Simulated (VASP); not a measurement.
All values below come from PBE GGA + U (Dudarev), VASP's PBE PAW potentials (set 64) (plane waves; VASP).

VASP ran on this input.

File KPOINTS:
```
kpoints
0
Gamma
  6 6 6
0 0 0
```

**INCAR**
```
! general
SYSTEM   = V2O3
PREC     = Accurate
ENCUT    = 460
LREAL    = F
LASPH    = T

! electronic loop
EDIFF    = 1E-6
NELM     = 100
ALGO     = Normal
LMAXMIX  = 4

! smearing
ISMEAR   = -1
SIGMA    = 0.1

! functional
GGA      = PE

! spin
ISPIN    = 2
MAGMOM   = 2.0 2.0 2.0 2.0 0.0 0.0 0.0 0.0 0.0 0.0

! DFT+U
LDAU     = T
LDAUTYPE = 2
LDAUL    = 2 -1
LDAUU    = 3.25 0
LDAUJ    = 0 0

! ions
ISIF     = 2

! output
LWAVE    = F
LCHARG   = F
LORBIT   = 11
```

### POSCAR
```
V2O3
1
    2.4732370000     1.4279240000     4.5005950000
   -2.4732370000     1.4279240000     4.5005950000
    0.0000000000    -2.8558480000     4.5005950000
V O
4 6
Direct
  0.3521600000   0.3521600000   0.3521600000
  0.1478400000   0.1478400000   0.1478400000
  0.6478400000   0.6478400000   0.6478400000
  0.8521600000   0.8521600000   0.8521600000
  0.5561000000   0.9439000000   0.2500000000
  0.2500000000   0.5561000000   0.9439000000
  0.9439000000   0.2500000000   0.5561000000
  0.4439000000   0.0561000000   0.7500000000
  0.7500000000   0.4439000000   0.0561000000
  0.0561000000   0.7500000000   0.4439000000
```

POTCAR, in this order: V_sv O (PBE.64 set). Program: vasp_std.

At this cut-off the stress carries a Pulay error, which pulls relaxed volumes low. The moments were started parallel, and other spin orders were not tried in this run.

Q: Predict the energy per atom (σ→0), cell moment, pressure, band gap (on the k-mesh).

A: 
```
Property                                                    Result
------------------------  ----------------------------------------
energy per atom (σ→0)                               -7.891 eV/atom
cell moment                                                8.00 μB
band gap (on the k-mesh)  none (metal, semimetal or under 0.01 eV)
pressure                                                 29.24 GPa
```

**OSZICAR**
```
...
DAV:  11    -0.789084486996E+02   -0.27665E-01   -0.16828E-02  8208   0.762E-01    0.533E-01
DAV:  12    -0.789170448960E+02   -0.85962E-02   -0.91646E-03  8784   0.495E-01    0.263E-01
DAV:  13    -0.789176843768E+02   -0.63948E-03   -0.86342E-04  8032   0.193E-01    0.899E-02
DAV:  14    -0.789177256761E+02   -0.41299E-04   -0.72324E-05  8664   0.511E-02    0.450E-02
DAV:  15    -0.789177355327E+02   -0.98566E-05   -0.25220E-05  8088   0.238E-02    0.192E-02
DAV:  16    -0.789177422001E+02   -0.66675E-05   -0.56708E-06  7240   0.177E-02    0.955E-03
DAV:  17    -0.789177431068E+02   -0.90668E-06   -0.14557E-06  5496   0.818E-03
   1 F= -.78917743E+02 E0= -.78912854E+02  d E =-.977764E-02  mag=     8.0000
```

The structure was generated: V2O3 was put into an ordered model structure, which need not be its known phase. The cell was not relaxed at this level. The run is one of a series of settings (ENCUT = 460 against the base run), some of them coarse on purpose. A gapless solution with U can be a metastable orbital state.
